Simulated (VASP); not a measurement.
Given:

```xyz
12
Lattice="3.4683 0.0000 0.0000 0.0000 4.9049 0.0000 0.0000 0.0000 25.4816" Properties=species:S:1:pos:R:3 pbc="T T T"
Y      0.0000     0.0000     8.5022
Y      1.7342     2.4525    10.0272
Y      0.0000     0.0000    11.9294
Y      1.7342     2.4525    13.5522
Y      0.0000     0.0000    15.4544
Y      1.7342     2.4525    16.9794
N      1.7342     0.0000     9.9582
N      0.0000     2.4525     8.5922
N      1.7342     0.0000    13.4900
N      0.0000     2.4525    11.9916
N      1.7342     0.0000    16.8894
N      0.0000     2.4525    15.5234
```

Method: PBE GGA, VASP's PBE PAW potentials (set 64) (plane waves; VASP 6.6.1). Numerical set-up: PREC = Normal, 450 eV cut-off, 6×4×1 Γ-centred mesh, Gaussian smearing of 0.050 eV, potentials Y_sv N.

What does the run give for the energy per atom (σ→0)?

The energy per atom (σ→0) comes out as -8745 meV/atom.

Total energies compare only between runs with the same potentials, cut-off and functional.

The cell is a thin slab with vacuum, built from YN (rock salt): (110) face.
